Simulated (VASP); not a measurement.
Level of theory: PBE GGA, VASP's PBE PAW potentials (set 64) (plane waves; VASP).

VASP input:

INCAR:
```
SYSTEM = MgS
PREC = Normal; ENCUT = 500; LREAL = F
LASPH = T; NBANDS = 88
EDIFF = 1E-8; NELM = 1; ALGO = Exact
ISMEAR = 0; SIGMA = 0.01
GGA = PE
LWAVE = T; LCHARG = F
LOPTICS = T
```

KPOINTS:
```
Automatic
0
gamma
5 5 5
```

File POSCAR:
```
MgS
5.20880
  0.0000000000   0.5000000000   0.5000000000
  0.5000000000   0.0000000000   0.5000000000
  0.5000000000   0.5000000000   0.0000000000
Mg S
1 1
Cart
  0.0000000000   0.0000000000   0.0000000000
  0.5000000000   0.5000000000   0.5000000000
```

POTCAR, in this order: Mg_sv_GW S_GW (PBE.64 set). Program: vasp_std. Read from the step before: WAVECAR.

The run wrote:

File OUTCAR:
```
 ion  position               nearest neighbor table
   1  0.000  0.000  0.000-
   2  0.500  0.500  0.500-
  LATTYP: Found a face centered cubic cell.
 ALAT       =     5.2088000000
 Subroutine PRICEL returns:
 Original cell was already a primitive cell.
 Subroutine GETGRP returns: Found 48 space group operations
The static configuration has the point symmetry O_h .
The dynamic configuration has the point symmetry O_h .
 Subroutine INISYM returns: Found 48 space group operations
 Subroutine IBZKPT returns following result:
 Found     10 irreducible k-points:

 Following reciprocal coordinates:
            Coordinates               Weight
  0.000000  0.000000  0.000000      1.000000
  0.200000  0.000000  0.000000      8.000000
  0.400000  0.000000  0.000000      8.000000
  0.200000  0.200000  0.000000      6.000000
  0.400000  0.200000  0.000000     24.000000
 -0.400000  0.200000  0.000000     24.000000
 -0.200000  0.200000  0.000000     12.000000
  0.400000  0.400000  0.000000      6.000000
 -0.400000  0.400000  0.000000     12.000000
 -0.400000  0.400000  0.200000     24.000000
   k-points           NKPTS =     10   k-points in BZ     NKDIM =     10   number of bands    NBANDS=     88
   number of dos      NEDOS =    301   number of ions     NIONS =      2
   total plane-waves  NPLWV =   8000
   dimension x,y,z NGX =    20 NGY =   20 NGZ =   20
   dimension x,y,z NGXF=    40 NGYF=   40 NGZF=   40
   ions per type =               1   1
   PREC   = normal    normal or accurate (medium, high low for compatibility)
   ISTART =      1    job   : 0-new  1-cont  2-samecut
   ICHARG =      0    charge: 1-file 2-atom 10-const
   ISPIN  =      1    spin polarized calculation?
   LNONCOLLINEAR =      F non collinear calculations
   LSORBIT =      F    spin-orbit coupling
   INIWAV =      1    electr: 0-lowe 1-rand  2-diag
   ENCUT  =  500.0 eV  36.75 Ry    6.06 a.u.   6.72  6.72  6.72*2*pi/ulx,y,z
...
```

OSZICAR:
```
       N       E                     dE             d eps       ncg     rms          rms(c)
DIA:   1    -0.226279304917E+02   -0.22628E+02    0.00000E+00     0   0.000E+00
   1 F= -.22627930E+02 E0= -.22627930E+02  d E =-.126776-151
 imaginary and real dielectric function
```

File OUTCAR:
```


 plasma frequency squared (from intraband transitions) (eV^2)
  --------------------------------------------------------------------------------------
       0.000       0.000      -0.000
       0.000       0.000       0.000
      -0.000       0.000       0.000

 plasma frequency squared (from interband transitions, int dw w eps(2)(w)) (eV^2)
  --------------------------------------------------------------------------------------
     470.058       0.000       0.000       0.000      -0.000       0.000
       0.000      -0.000     470.058       0.000       0.000       0.000
      -0.000      -0.000       0.000      -0.000     470.058       0.000
```
(Selected blocks of OUTCAR.)

### OUTCAR
```
 val. band max:        4.0305325548   @ k =   0.0000   0.0000   0.0000

 cond. band min:       7.2157930801   @ k =   0.4000   0.4000   0.0000



 k-point     1 :       0.0000    0.0000    0.0000
  band No.  band energies     occupation
      1     -70.6916      2.00000
      2     -37.4475      2.00000
      3     -37.4473      2.00000
      4     -37.4473      2.00000
      5      -8.6194      2.00000
      6       4.0305      2.00000
      7       4.0305      2.00000
      8       4.0305      2.00000
      9       7.7190      0.00000
     10      11.9454      0.00000
     11      11.9454      0.00000
     12      11.9454      0.00000
     13      14.2896      0.00000
     14      14.2896      0.00000
     15      16.5610      0.00000
     16      17.2585      0.00000
     17      17.2592      0.00000
     18      17.2592      0.00000
     19      25.1301      0.00000
     20      29.7395      0.00000
     21      29.7395      0.00000
     22      29.7396      0.00000
     23      34.6793      0.00000
     24      34.6793      0.00000
     25      34.9618      0.00000
     26      34.9618      0.00000
     27      34.9618      0.00000
     28      38.7686      0.00000
     29      38.7687      0.00000
     30      38.7687      0.00000
     31      40.0693      0.00000
     32      40.0693      0.00000
     33      45.1317      0.00000
     34      45.1317      0.00000
     35      45.1320      0.00000
     36      47.0844      0.00000
     37      51.1542      0.00000
     38      51.1547      0.00000
     39      51.1547      0.00000
     40      54.3934      0.00000
     41      54.3935      0.00000
     42      54.3935      0.00000
     43      54.6358      0.00000
     44      54.6361      0.00000
     45      54.6361      0.00000
     46      55.7976      0.00000
     47      56.2556      0.00000
     48      56.2556      0.00000
     49      56.2556      0.00000
     50      56.8769      0.00000
     51      56.8769      0.00000
     52      56.8772      0.00000
...
```

The density is held fixed in this step, so its total energy and stress have no physical meaning. The band edges are those on the 5×5×5 mesh, which doesn't contain X, where rock-salt MgS has its conduction band minimum in PBE. The gap read from them is therefore too large.

The structure comes from a computed database's MgS entry (Fm-3m); how it stands against other phases isn't given here. The cell was not relaxed at this level.
